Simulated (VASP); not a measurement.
Calculation: PBE GGA, VASP's PBE PAW potentials (set 64) (plane waves; VASP 6.6.1).

VASP ran on this input.

INCAR:
```
! general
SYSTEM =V
PREC   =Accurate
ENCUT  =480
LREAL  =.FALSE.
LASPH  =.TRUE.   ! aspherical one-centre terms

! electronic loop
EDIFF  =1E-7   ! SCF stop (eV)
NELM   =100   ! most electronic steps
ALGO   =Normal
LMAXMIX=4

! smearing
ISMEAR =1   ! Methfessel-Paxton
SIGMA  =0.1

! functional
GGA    =PE   ! PBE

! ions
ISIF   =2   ! forces and stress, cell fixed

! output
LWAVE  =.FALSE.
LCHARG =.FALSE.
```

File POSCAR:
```
V
1
   -1.5014373060     1.5014373060     1.4939674686
    1.5014373060    -1.5014373060     1.4939674686
    1.5014373060     1.5014373060    -1.4939674686
V
1
Direct
  0.0000000000   0.0000000000   0.0000000000
```

KPOINTS:
```
Automatic mesh
0
Gamma
16 16 16
0 0 0
```

POTCAR, in this order: V_sv (PBE.64 set). Program: vasp_std.

What will the output report for the number of irreducible k-points (NKPTS), number of bands (NBANDS), largest plane-wave count, number of space-group operations, FFT grid (NGX, NGY, NGZ)?

```json
{
  "number of irreducible k-points (NKPTS)": "349",
  "number of bands (NBANDS)": "10",
  "largest_plane_wave_count": "333",
  "number_of_space_group_operations": "16",
  "FFT grid (NGX, NGY, NGZ)": "20 × 20 × 20"
}
```

The compound is V in the bcc structure. This cell was strained or had an atom moved on purpose. The run is not spin-polarised, so no magnetic state was tried.
